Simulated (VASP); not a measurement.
All values below come from PBE GGA, VASP's PBE PAW potentials (set 64) (plane waves; VASP).

The input files of a VASP run:

INCAR:
```
# general
SYSTEM  = InAs
PREC    = Accurate
ENCUT   = 400
LREAL   = .False.
LASPH   = .True.   # aspherical one-centre terms

# electronic loop
EDIFF   = 1E-6   # SCF stop (eV)
NELM    = 100   # most electronic steps
ALGO    = Damped
LMAXMIX = 4

# smearing
ISMEAR  = 0   # Gaussian
SIGMA   = 0.05

# functional
GGA     = PE

# ions
ISIF    = 2   # forces and stress, cell fixed

# output
LWAVE   = .False.
LCHARG  = .False.
```

### POSCAR
```
InAs
1
    0.0000000000     3.0300000000     3.0300000000
    3.0300000000     0.0000000000     3.0300000000
    3.0300000000     3.0300000000     0.0000000000
In As
1 1
Direct
  0.0000000000   0.0000000000   0.0000000000
  0.2500000000   0.2500000000   0.2500000000
```

**KPOINTS**
```
Automatic mesh
0
Gamma
7 7 7
0 0 0
```

POTCAR, in this order: In_d As (PBE.64 set). Program: vasp_std.

Output of the run:

**OSZICAR**
```
       N       E                     dE             d eps       ncg     rms           ort
DAV:   1     0.170438180194E+03    0.17044E+03   -0.67047E+03   260   0.134E+03
DAV:   2     0.416601103183E+02   -0.12878E+03   -0.12548E+03   260   0.362E+02
DAV:   3     0.578771879964E+01   -0.35872E+02   -0.34937E+02   260   0.200E+02
DAV:   4    -0.532529288385E+01   -0.11113E+02   -0.10999E+02   260   0.110E+02
DAV:   5    -0.768042467302E+01   -0.23551E+01   -0.23381E+01   260   0.414E+01
SDA:   6    -0.717796371849E+01    0.50246E+00   -0.62036E+00   260   0.155E+01   0.000E+00
DMP:   7    -0.748573634371E+01   -0.30777E+00   -0.27923E+00   260   0.703E+00  -0.128E-01
DMP:   8    -0.762423668130E+01   -0.13850E+00   -0.40453E-01   260   0.106E+00  -0.123E-01
DMP:   9    -0.764763987134E+01   -0.23403E-01   -0.30822E-01   260   0.730E-01   0.106E-01
DMP:  10    -0.766157348281E+01   -0.13934E-01   -0.11227E-01   260   0.320E-01  -0.103E-01
DMP:  11    -0.766898104419E+01   -0.74076E-02   -0.43693E-02   260   0.784E-02   0.807E-02
DMP:  12    -0.767128061777E+01   -0.22996E-02   -0.21124E-02   260   0.513E-02   0.393E-03
DMP:  13    -0.767260560168E+01   -0.13250E-02   -0.61321E-03   260   0.106E-02   0.124E-02
DMP:  14    -0.767295460713E+01   -0.34901E-03   -0.31759E-03   260   0.726E-03   0.179E-03
DMP:  15    -0.767313740278E+01   -0.18280E-03   -0.89919E-04   260   0.172E-03   0.139E-03
DMP:  16    -0.767319500850E+01   -0.57606E-04   -0.64693E-04   260   0.135E-03   0.692E-04
DMP:  17    -0.767323975167E+01   -0.44743E-04   -0.22892E-04   260   0.372E-04   0.525E-04
DMP:  18    -0.767325728696E+01   -0.17535E-04   -0.15242E-04   260   0.274E-04   0.280E-04
DMP:  19    -0.767326801945E+01   -0.10732E-04   -0.78756E-05   260   0.124E-04   0.190E-04
DMP:  20    -0.767327452408E+01   -0.65046E-05   -0.49474E-05   260   0.740E-05   0.130E-04
DMP:  21    -0.767327875608E+01   -0.42320E-05   -0.28321E-05   260   0.422E-05   0.749E-05
DMP:  22    -0.767328105085E+01   -0.22948E-05   -0.16470E-05   260   0.227E-05   0.485E-05
DMP:  23    -0.767328236104E+01   -0.13102E-05   -0.95903E-06   260   0.134E-05   0.277E-05
DMP:  24    -0.767328323274E+01   -0.87170E-06   -0.52395E-06   260   0.715E-06   0.156E-05
   1 F= -.76732832E+01 E0= -.76731708E+01  d E =-.224872E-03
```

### OUTCAR
```
------------------------ aborting loop because EDIFF is reached ----------------------------------------
  FORCE on cell =-STRESS in cart. coord.  units (eV):
  Direction    XX          YY          ZZ          XY          YZ          ZX
  --------------------------------------------------------------------------------------
  Total        1.2357960      1.2357960      1.2357960     -0.0000000      0.0000000     -0.0000000
  in kB       35.5876656     35.5876656     35.5876656     -0.0000000      0.0000000     -0.0000000
  external PRESSURE =      35.5876656 kB  Pullay stress =       0.0000000 kB
  volume of cell :       55.64
      direct lattice vectors                 reciprocal lattice vectors
     0.000000000  3.030000000  3.030000000    -0.165016502  0.165016502  0.165016502
     3.030000000  0.000000000  3.030000000     0.165016502 -0.165016502  0.165016502
     3.030000000  3.030000000  0.000000000     0.165016502  0.165016502 -0.165016502
  FREE ENERGIE OF THE ION-ELECTRON SYSTEM (eV)
  ---------------------------------------------------
  free  energy   TOTEN  =        -7.6732832327 eV

  energy  without entropy=       -7.6730583606  energy(sigma->0) =       -7.67317080
```
(Selected blocks of OUTCAR.)

File OUTCAR:
```
 val. band max:        4.4455410358   @ k =   0.0000   0.0000   0.0000

 cond. band min:       5.4175166037   @ k =   0.4286   0.0000   0.0000


 Fermi energy:         4.4607088198

 k-point     1 :       0.0000    0.0000    0.0000
  band No.  band energies     occupation
      1      -9.9352      2.00000
      2      -9.9352      2.00000
      3      -9.9352      2.00000
      4      -9.8122      2.00000
      5      -9.8122      2.00000
      6      -7.3743      2.00000
      7       4.2162      2.00000
      8       4.4455      1.33403
      9       4.4455      1.33304
     10       4.4455      1.33293
     11       8.3483      0.00000
     12       8.3483      0.00000
     13       8.3483      0.00000

 k-point     2 :       0.1429    0.0000    0.0000
  band No.  band energies     occupation
      1      -9.9601      2.00000
      2      -9.9280      2.00000
      3      -9.9280      2.00000
      4      -9.8123      2.00000
      5      -9.8123      2.00000
      6      -7.1672      2.00000
      7       2.2935      2.00000
      8       4.2057      2.00000
      9       4.2057      2.00000
     10       5.6058      0.00000
     11       8.5882      0.00000
     12       8.6953      0.00000
     13       8.6953      0.00000

 k-point     3 :       0.2857    0.0000    0.0000
  band No.  band energies     occupation
      1     -10.0117      2.00000
      2      -9.9139      2.00000
      3      -9.9139      2.00000
      4      -9.8101      2.00000
      5      -9.8101      2.00000
      6      -6.6195      2.00000
      7       0.2935      2.00000
      8       3.7790      2.00000
      9       3.7790      2.00000
     10       5.6208      0.00000
     11       9.1203      0.00000
     12       9.1252      0.00000
     13      11.1441      0.00000

 k-point     4 :       0.4286    0.0000    0.0000
  band No.  band energies     occupation
      1     -10.0498      2.00000
      2      -9.9054      2.00000
      3      -9.9054      2.00000
...
```

The all-band solver leaves the empty bands unoptimised. Unless said otherwise, spin-orbit coupling is left out, though it shifts the bands of the heavy elements here.

The compound is InAs in the zinc blende structure. Real InAs is a semiconductor, but this PBE run has no gap: the three degenerate bands at Γ are only partly filled, so the printed "val. band max" and "cond. band min" don't enclose a band gap. The cell was not relaxed at this level. The run is one of a series of settings (ALGO = Damped against the base run), some of them coarse on purpose.
